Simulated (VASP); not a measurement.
A convergence study with VASP on Gd (space group no. 194 when undisturbed): a few settings are varied, all else stays as given below, so the limit is that of these other settings. One atom is moved off its site, so that forces are finite.

```
Gd
1.0
    1.82045    -3.15310     0.00000
    1.82045     3.15310     0.00000
    0.00000     0.00000     5.79734
Gd
2
Direct
  0.33333   0.66667   0.25862
  0.66667   0.33333   0.75000
```
Starting moments (μB, in the order of the record's atoms Gd Gd): 7.0 7.0.

These are PBE GGA, VASP's PBE PAW potentials (set 64) (plane waves; VASP) values and carry that method's errors. The last row used: 300 eV cut-off, 16×16×10 Γ-centred mesh, Fermi-Dirac smearing of 0.010 eV, potentials Gd.

| setting | E (eV/atom) | pressure (GPa) | largest force (eV/Å) | moment (μB) | irreducible k-points |
|---|---|---|---|---|---|
| SIGMA = 1.0 | -10.9556 | 5.85 | 0.171 | 10.662 | 264 |
| SIGMA = 0.5 | -11.6741 | 3.53 | 0.164 | 14.324 | 264 |
| SIGMA = 0.3 | -11.6285 | 1.98 | 0.145 | 14.649 | 264 |
| SIGMA = 0.2 | -11.6183 | 1.20 | 0.130 | 14.858 | 264 |
| SIGMA = 0.1 | … | … | … | … | 264 |
| SIGMA = 0.05 | -11.6220 | 0.19 | 0.120 | 15.283 | 264 |
| SIGMA = 0.02 | -11.6224 | 0.00 | 0.124 | 15.339 | 264 |
| SIGMA = 0.01 | … | 0.52 | 0.124 | … | 264 |

The pressure at SIGMA = 0.01 leaves the trend of the rows above. So narrow a smearing needs a denser k-mesh, and this jump is likely numerical noise, not a converged limit.

### Question
Complete the blanks.

### Answer

- SIGMA = 0.01, E (eV/atom): -11.6225
- SIGMA = 0.01, moment (μB): 15.353
- SIGMA = 0.1, E (eV/atom): -11.6196
- SIGMA = 0.1, pressure (GPa): 0.48
- SIGMA = 0.1, largest force (eV/Å): 0.119
- SIGMA = 0.1, moment (μB): 15.141

VASP warned of too few bands at SIGMA = 1.0 and SIGMA = 0.5, so these two rows don't show the effect of smearing alone.

Left out are rungs that failed or repeat a setting and relaxations that didn't move; long series are thinned to 24 rows.

The structure is a typed Gd crystal (space group no. 194). The cell was not relaxed at this level, it is distorted from the ideal structure. The spin order is the one that the start imposed; others were not tried in this run.
